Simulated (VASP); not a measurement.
A cell of SrCl$_{2}$ (fluorite) near equilibrium:

```
SrCl2
1.0
    0.00000     3.52283     3.52283
    3.52283     0.00000     3.52283
    3.52283     3.52283     0.00000
Sr Cl
1 2
Direct
  0.00000   0.00000   0.00000
  0.25000   0.25000   0.25000
  0.75000   0.75000   0.75000
```

Calculation: PBE GGA, VASP's PBE PAW potentials (set 64) (plane waves; VASP).

```csv
run,ΔE (meV/atom),σxx,σyy,σzz,"largest shear component, with its sign (GPa)",largest force (eV/Å),gap (eV)
as it is,0.0,-0.02,-0.02,-0.02,0.00,0.000,5.22
after one change,0.7,0.16,0.16,0.66,0.00,0.000,5.22
```
Stress is in GPa, positive when the cell is compressed; gaps are those on the k-mesh, and 0.00 means metallic.

Task: Name the change that produced these shifts.
(A) biaxial strain of -1.5 % in the xy plane
(B) shear strain γ_xy = +4.0 %
(C) uniaxial strain of -1.0 % along z
(D) biaxial strain of -3.0 % in the xy plane

Result: C, uniaxial strain of -1.0 % along z

The compound is SrCl2 in the fluorite structure.
